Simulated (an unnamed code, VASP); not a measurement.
# MnClF in VASP and in the unnamed code

```
Cl F Mn
1.0
     3.91323    0.00000    0.00000
     0.00000    3.91323    0.00000
     0.00000    0.00000    6.42309
Cl F Mn
2 2 2
Direct
  0.25000 0.25000 0.64910
  0.75000 0.75000 0.35090
  0.75000 0.25000 0.00000
  0.25000 0.75000 0.00000
  0.25000 0.25000 0.20445
  0.75000 0.75000 0.79555
```

The cell was built by a generator and needn't be a form met in nature.

Alike in both runs: task single point; functional PBE; k mesh 5 × 5 × 3; no spin polarisation.

|  | VASP | unnamed code |
| --- | --- | --- |
| version | VASP 6.6.1 | unnamed code |
| potentials or method | VASP PAW PBE potentials, release 64 (Cl, F, Mn_pv) | PAW plane waves |
| plane-wave cutoff (eV) | 520 | 420 |
| occupations | fermi-dirac, width 0.1 eV | fermi-dirac |
| valence electrons in the cell | 54 | 58 |

```csv
,VASP,unnamed code,unnamed code less VASP
gap on the k mesh at the Fermi level (eV),none,none,-
pressure (GPa),-12.3,-12.2,+0.11
largest component of the traceless stress (GPa),2.74,2.75,+0.014
rms of the force components (eV/Å),0.185,0.185,0.0000
```

Atom by atom the forces differ by 0.001 eV/Å (rms over components). A gap of «none» marks a metal or a gap that the smearing closes. The two sets of potentials don't hold the same shells in valence.

Caveats: the run has no spin polarisation; semilocal functionals often make such compounds metallic where correlation or magnetic order opens a gap, which also shifts bond lengths. With open d or f shells a metallic result of PBE can be an artefact of self-interaction; +U or a hybrid may open a gap. Spin polarisation is off, so any magnetic state and its effect on volume and gap are missing.

Cost of the runs:

|  | VASP | unnamed code |
| --- | --- | --- |
| wall time | not given | 2.6 s |
| run on | 1 core | 1 thread |
| processor | AMD EPYC 7R13 (Zen 3) | Intel Xeon Platinum 8488C (Sapphire Rapids) |
| launch command | `mpirun -np 1 vasp_std > vasp.out` | `dft run input.yaml --threads 1 --pin off --max-ram 2560MiB --backend cpu --events-out ev --progress --plain --runs-dir out` |

Each time is that of a single run on a host shared with other jobs, which can slow it. A time includes anything else that the run computed. The unnamed code was a development build. These times show the scale of the cost.
